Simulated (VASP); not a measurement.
OSZICAR of a VASP run on Cd₃₂SbTe₃₁:

### OSZICAR
```
       N       E                     dE             d eps       ncg     rms          rms(c)
DAV:   1     0.472661024300E+04    0.47266E+04   -0.24560E+05  1408   0.125E+03
DAV:   2     0.237952788915E+03   -0.44887E+04   -0.42956E+04  1568   0.349E+02
DAV:   3    -0.146041896022E+03   -0.38399E+03   -0.37973E+03  1560   0.102E+02
DAV:   4    -0.155053912326E+03   -0.90120E+01   -0.89805E+01  1552   0.143E+01
DAV:   5    -0.155285014654E+03   -0.23110E+00   -0.23100E+00  1600   0.213E+00    0.300E+01
RMM:   6    -0.147360710913E+03    0.79243E+01   -0.18234E+01  1392   0.640E+00    0.235E+01
RMM:   7    -0.146859260708E+03    0.50145E+00   -0.82374E+00  1392   0.287E+00    0.863E+00
RMM:   8    -0.146920021560E+03   -0.60761E-01   -0.51179E-01  1392   0.116E+00    0.344E+00
RMM:   9    -0.146875925185E+03    0.44096E-01   -0.59832E-02  1392   0.354E-01    0.183E+00
RMM:  10    -0.146874130768E+03    0.17944E-02   -0.87824E-02  1402   0.295E-01    0.513E-01
RMM:  11    -0.146873568542E+03    0.56223E-03   -0.59730E-03  1392   0.110E-01    0.148E-01
RMM:  12    -0.146873955672E+03   -0.38713E-03   -0.13670E-03  1407   0.514E-02    0.891E-02
RMM:  13    -0.146874267573E+03   -0.31190E-03   -0.55928E-04  1445   0.365E-02    0.350E-02
RMM:  14    -0.146874280085E+03   -0.12512E-04   -0.81098E-05  1047   0.123E-02    0.261E-02
RMM:  15    -0.146874284486E+03   -0.44004E-05   -0.18053E-05   892   0.543E-03
   1 F= -.14687428E+03 E0= -.14687428E+03  d E =-.146874E+03  mag=     1.0000
       N       E                     dE             d eps       ncg     rms          rms(c)
DAV:   1    -0.146875696646E+03   -0.14166E-02   -0.33626E-01  1488   0.932E-01    0.145E-01
RMM:   2    -0.146875983051E+03   -0.28641E-03   -0.34499E-03  1392   0.963E-02    0.387E-02
RMM:   3    -0.146876021927E+03   -0.38876E-04   -0.45969E-04  1394   0.369E-02    0.311E-02
RMM:   4    -0.146876023071E+03   -0.11441E-05   -0.72477E-05  1202   0.143E-02
   2 F= -.14687602E+03 E0= -.14687602E+03  d E =-.173859E-02  mag=     1.0000
       N       E                     dE             d eps       ncg     rms          rms(c)
DAV:   1    -0.146876832221E+03   -0.81029E-03   -0.32205E-01  1472   0.913E-01    0.139E-01
RMM:   2    -0.146877107868E+03   -0.27565E-03   -0.33074E-03  1392   0.941E-02    0.361E-02
RMM:   3    -0.146877147562E+03   -0.39694E-04   -0.44657E-04  1394   0.361E-02    0.316E-02
RMM:   4    -0.146877150035E+03   -0.24734E-05   -0.69830E-05  1166   0.140E-02
   3 F= -.14687715E+03 E0= -.14687715E+03  d E =-.286555E-02  mag=     1.0000
       N       E                     dE             d eps       ncg     rms          rms(c)
DAV:   1    -0.146876349883E+03    0.79768E-03   -0.12852E+00  1440   0.182E+00    0.281E-01
RMM:   2    -0.146877445664E+03   -0.10958E-02   -0.13136E-02  1392   0.188E-01    0.710E-02
RMM:   3    -0.146877601013E+03   -0.15535E-03   -0.17645E-03  1394   0.721E-02    0.605E-02
RMM:   4    -0.146877609863E+03   -0.88498E-05   -0.27469E-04  1396   0.280E-02    0.393E-02
RMM:   5    -0.146877612917E+03   -0.30541E-05   -0.74327E-05  1095   0.139E-02
   4 F= -.14687761E+03 E0= -.14687761E+03  d E =-.332843E-02  mag=     1.0000
       N       E                     dE             d eps       ncg     rms          rms(c)
DAV:   1    -0.146877542688E+03    0.67174E-04   -0.19631E-01  1440   0.712E-01    0.113E-01
RMM:   2    -0.146877706676E+03   -0.16399E-03   -0.19438E-03  1392   0.727E-02    0.271E-02
RMM:   3    -0.146877727156E+03   -0.20480E-04   -0.25033E-04  1392   0.274E-02    0.203E-02
RMM:   4    -0.146877727935E+03   -0.77875E-06   -0.40111E-05   984   0.105E-02
   5 F= -.14687773E+03 E0= -.14687773E+03  d E =-.344345E-02  mag=     1.0000
       N       E                     dE             d eps       ncg     rms          rms(c)
DAV:   1    -0.146877718565E+03    0.85906E-05   -0.17574E-02  1472   0.213E-01    0.361E-02
RMM:   2    -0.146877733379E+03   -0.14814E-04   -0.17780E-04  1390   0.222E-02    0.795E-03
RMM:   3    -0.146877735263E+03   -0.18839E-05   -0.23430E-05   803   0.841E-03    0.522E-03
RMM:   4    -0.146877735317E+03   -0.54060E-07   -0.33895E-06   744   0.299E-03
   6 F= -.14687774E+03 E0= -.14687774E+03  d E =-.345083E-02  mag=     1.0000
       N       E                     dE             d eps       ncg     rms          rms(c)
DAV:   1    -0.146878148621E+03   -0.41336E-03   -0.32521E-01  1440   0.888E-01    0.112E-01
RMM:   2    -0.146878385170E+03   -0.23655E-03   -0.26835E-03  1392   0.861E-02    0.295E-02
RMM:   3    -0.146878418535E+03   -0.33364E-04   -0.36213E-04  1392   0.330E-02    0.261E-02
RMM:   4    -0.146878420243E+03   -0.17078E-05   -0.54442E-05  1078   0.127E-02
   7 F= -.14687842E+03 E0= -.14687842E+03  d E =-.684926E-03  mag=     1.0000
```

### Question
Which electronic solver shows in the log?

### Answer
It is blocked Davidson (ALGO = Normal, or the opening steps of other solvers) and then RMM-DIIS (ALGO = Fast or VeryFast). The INCAR had ALGO = Fast.

### Question
How was spin treated?

### Answer
Collinear spin (ISPIN = 2): the summary line carries one mag value, 1.00 μB in the cell.

### Question
Can the final energy be trusted as converged?

### Answer
Self-consistency was reached. It stopped with EDIFF = 1E-5, NELM = 100, NSW = 120 and EDIFFG = -0.03 after 7 ionic steps (PBE GGA, plane waves, VASP's PBE PAW potentials (set 64)). The cell is charged, with a uniform compensating background. The supercell is sampled at Γ alone, which is coarse: total energies, pressure and levels can be off, energies of defects by several tenths of an eV.

The cell is a supercell with a defect, built from CdTe (zinc blende): Sb_Te, charge -2. The total moment is imposed (NUPDOWN = 1). The unpaired electron is spread over the whole cell, with only 0.008 μB on Sb: it sits in the host's conduction band, not on the defect. So the energy isn't that of a localised -2 state of Sb_Te.
